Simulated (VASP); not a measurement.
# ScCr (P6_3mc) in VASP: notebook, part 2 of 2

VASP 6.6.1. Earlier steps stand in the parts before.

### 3 Atomic charges, r2SCAN+U, collinear spin, ferromagnetic start

The input, INCAR:

```
ALGO = Normal ; EDIFF = 1E-7
ENCUT = 520 ; ISIF = 2
ISMEAR = 1 ; ISPIN = 2
LASPH = T ; LCHARG = F
LDAU = T ; LDAUJ = 0 0
LDAUL = 2 2 ; LDAUPRINT = 1
LDAUTYPE = 2 ; LDAUU = 3 5.3
LMAXMIX = 4 ; LMIXTAU = T
LORBIT = 10 ; LREAL = F
LWAVE = F ; MAGMOM = 0 0 3 3
METAGGA = R2SCAN ; NELM = 120
PREC = Accurate ; SIGMA = 0.2
```

The input, KPOINTS:

```
k-points
0
Gamma
  8 8 5
```

The input, POSCAR:

```
ScCr
1.0
    3.7844607000      0.0000000000      0.0000000000
   -1.8922303500      3.2774391100      0.0000000000
    0.0000000000      0.0000000000      5.7320909700
Sc Cr
2 2
Direct
    0.6666666700      0.3333333300      0.8850309800
    0.3333333300      0.6666666700      0.3850309800
    0.6666666700      0.3333333300      0.4899689900
    0.3333333300      0.6666666700      0.9899689900
```

Potentials or basis: VASP PAW PBE potentials, release 64 (Sc_sv, Cr_pv).

Command:

```console
> cat potpaw_PBE.64/Sc_sv/POTCAR potpaw_PBE.64/Cr_pv/POTCAR > POTCAR
> mpirun -np 1 vasp_std > vasp.out
```

OUTCAR:

```text
EDIFF = 1E-7
   ENCUT = 520
   ISIF = 2
   ISMEAR = 1
   ISPIN = 2
   LASPH = T
   LORBIT = 10
   LREAL = F
   METAGGA = R2SCAN
   NELM = 120
   PREC = Accurate

 ion  position               nearest neighbor table
   1  0.667  0.333  0.885-   3 2.26   4 2.27   4 2.27   4 2.27
   2  0.333  0.667  0.385-   4 2.26   3 2.27   3 2.27   3 2.27
   3  0.667  0.333  0.490-   1 2.26   2 2.27   2 2.27   2 2.27
   4  0.333  0.667  0.990-   2 2.26   1 2.27   1 2.27   1 2.27

  LATTYP: Found a hexagonal cell.
 ALAT       =     3.7844607000
 C/A-ratio  =     1.5146387886

  Lattice vectors:

 A1 = (   3.7844607000,   0.0000000000,   0.0000000000)
 A2 = (  -1.8922303500,   3.2774391100,   0.0000000000)
 A3 = (   0.0000000000,   0.0000000000,   5.7320909700)

Analysis of symmetry for initial positions (statically):
=====================================================================
 Subroutine PRICEL returns:
 Original cell was already a primitive cell.

 Routine SETGRP: Setting up the symmetry group for a
 hexagonal supercell.

 Subroutine GETGRP returns: Found 12 space group operations
 (whereof  6 operations were pure point group operations)
 out of a pool of 24 trial point group operations.

The static configuration has the point symmetry C_3v.
 The point group associated with its full space group is C_6v.

Analysis of symmetry for dynamics (positions and initial velocities):
=====================================================================
 Subroutine PRICEL returns:
 Original cell was already a primitive cell.

 Routine SETGRP: Setting up the symmetry group for a
[... 309 lines left out ...]
  o =  0.8854  v =  0.0000 -0.0000 -1.0000  0.0000 -0.0000  0.0000  0.0000  0.0000  0.0000  0.0000      0.0000  0.0000  0.0000  0.0000  0.0000  0.0000  0.0000  0.0000  0.0000  0.0000

 number of electron      45.9999989 magnetization       9.4143215

 Free energy of the ion-electron system (eV)
  ---------------------------------------------------
  ext. energy  EPLUGINS =         0.00000000
  ---------------------------------------------------
  free energy    TOTEN  =       -34.12883521 eV

  energy without entropy =      -34.12891510  energy(sigma->0) =      -34.12886184

 E-fermi :   6.6472     XC(G=0): -11.8188

 val. band max:        6.6350558898   @ k =   0.2500   0.0000   0.4000
 cond. band min:       6.6512336801   @ k =   0.3750   0.1250   0.2000
 fundamental gap:      0.0161777903
 Fermi energy:         6.6471766656

 spin component 1

 k-point     1 :       0.0000    0.0000    0.0000
  band No.  band energies     occupation
      1     -45.7670      1.00000
      2     -45.7387      1.00000
      3     -39.8674      1.00000
      4     -39.8674      1.00000
      5     -39.8568      1.00000
      6     -39.8568      1.00000
[... 1577 lines left out ...]
     29      11.3485      0.00000
     30      11.6528      0.00000

 [... further k-points ...]

------------------------ aborting loop because EDIFF is reached ----------------------------------------

  FORCE on cell =-STRESS in cart. coord.  units (eV):
  Direction    XX          YY          ZZ          XY          YZ          ZX
  --------------------------------------------------------------------------------------
  -------------------------------------------------------------------------------------
  Total       21.9483137     21.9483138     19.0889980      0.0000000     -0.0000000      0.0000000
  in kB      494.6067468    494.6067481    430.1718723      0.0000000     -0.0000000      0.0000000
  external PRESSURE =     473.1284558 kB  Pullay stress =       0.0000000 kB

 VOLUME and BASIS-vectors are now :
 -----------------------------------------------------------------------------
  energy-cutoff  :      520.00
  volume of cell :       71.10
      direct lattice vectors                 reciprocal lattice vectors
     3.784460700  0.000000000  0.000000000     0.264238442  0.152558136  0.000000000
    -1.892230350  3.277439110  0.000000000     0.000000000  0.305116271  0.000000000
     0.000000000  0.000000000  5.732090970     0.000000000  0.000000000  0.174456408

 POSITION                                       TOTAL-FORCE (eV/Angst)
 -----------------------------------------------------------------------------------
      1.89223      1.09248      5.07308         0.000000     -0.000000      0.445378
     -0.00000      2.18496      2.20703        -0.000000      0.000000      0.445378
      1.89223      1.09248      2.80855        -0.000000      0.000000     -0.445378
     -0.00000      2.18496      5.67459         0.000000     -0.000000     -0.445378
 -----------------------------------------------------------------------------------
    total drift:                                0.000007     -0.000005      0.018318

  FREE ENERGIE OF THE ION-ELECTRON SYSTEM (eV)
  ---------------------------------------------------
  free  energy   TOTEN  =       -34.1288352097 eV

  energy  without entropy=      -34.1289150975  energy(sigma->0) =      -34.12886184

 total charge

# of ion       s       p       d       tot
------------------------------------------
    1        2.302   6.201   1.323   9.825
    2        2.302   6.201   1.323   9.825
    3        0.506   6.196   4.535  11.237
    4        0.506   6.196   4.535  11.237
--------------------------------------------------
tot          5.616  24.793  11.716  42.125

 magnetization (x)

# of ion       s       p       d       tot
------------------------------------------
    1        0.086   0.102   0.287   0.475
    2        0.086   0.102   0.287   0.475
    3        0.200   0.069   4.029   4.298
    4        0.200   0.069   4.029   4.298
--------------------------------------------------
tot          0.572   0.342   8.631   9.545
```

OSZICAR:

```text
N       E                     dE             d eps       ncg     rms          rms(c)
DAV:   1     0.793524259841E+03    0.79352E+03   -0.24700E+04  3632   0.181E+03
DAV:   2     0.208769825061E+02   -0.77265E+03   -0.75936E+03  3904   0.740E+02
DAV:   3    -0.373762704602E+02   -0.58253E+02   -0.52171E+02  6116   0.225E+02
[... 22 lines left out ...]
DAV:  26    -0.341288357172E+02    0.83481E-06   -0.45612E-08  2646   0.197E-03    0.359E-04
DAV:  27    -0.341288349148E+02    0.80239E-06   -0.24102E-08  2622   0.160E-03    0.222E-04
DAV:  28    -0.341288350687E+02   -0.15391E-06   -0.14743E-08  2568   0.132E-03    0.102E-04
DAV:  29    -0.341288352904E+02   -0.22168E-06   -0.10403E-08  2556   0.103E-03    0.735E-05
DAV:  30    -0.341288352097E+02    0.80720E-07   -0.78123E-09  2502   0.928E-04
   1 F= -.34128835E+02 E0= -.34128862E+02  d E =0.798878E-04  mag=     9.4143
```

stdout:

```text
POSCAR found type information on POSCAR ScCr
 POSCAR found :  2 types and       4 ions
 scaLAPACK will be used
 -----------------------------------------------------------------------------
|                                                                             |
|                                                                             |
|     You enforced a specific xc type in the INCAR file but a different       |
|     I HOPE YOU KNOW WHAT YOU ARE DOING!                                     |
|                                                                             |
 -----------------------------------------------------------------------------

 LDA part: xc-table for (None), standard interpolation
 POSCAR, INCAR and KPOINTS ok, starting setup
 FFT: planning ... GRIDC
 FFT: planning ... GRID_SOFT
 FFT: planning ... GRID
 WAVECAR not read
 entering main loop
```

It took 15 min on 1 thread of Intel Xeon Platinum 8488C (Sapphire Rapids), shared host; peak memory 0.3 GiB.

What came out:

- Free energy: -34.1288 eV
- Pressure: 47.3 GPa
- Largest force: 0.445 eV/Å
- Band gap on the k mesh: none (metal or under the smearing width)
- Net moment: 9.41 μB per cell
- Site moments: Sc +0.47; Cr +4.30 μB
- Valence electrons inside the program's atomic spheres: Sc 9.82; Cr 11.24

Forces in eV/Å, atoms in the order of the input:
```
Sc   0.000  0.000  0.445
Sc   0.000  0.000  0.445
Cr   0.000  0.000 -0.445
Cr   0.000  0.000 -0.445
```

Eigenvalues of the final occupation matrices:
```tsv
site	spin	trace	eigenvalues
site 1 d	1	0.82	0.11 0.11 0.19 0.19 0.22
site 1 d	2	0.53	0.05 0.05 0.08 0.18 0.18
site 2 d	1	0.82	0.11 0.11 0.19 0.19 0.22
site 2 d	2	0.53	0.05 0.05 0.08 0.18 0.18
site 3 d	1	4.31	0.83 0.83 0.88 0.88 0.89
site 3 d	2	0.26	0.03 0.03 0.04 0.08 0.08
site 4 d	1	4.31	0.83 0.83 0.88 0.88 0.89
site 4 d	2	0.26	0.03 0.03 0.04 0.08 0.08
```

Caveat: the pressure on the cell as given is tens of GPa; the PAW data sets were made with another functional, which shifts forces and pressure a little; the U is typed as a test and isn't derived for this compound. The state reached can hang on the start; a lower one may exist.
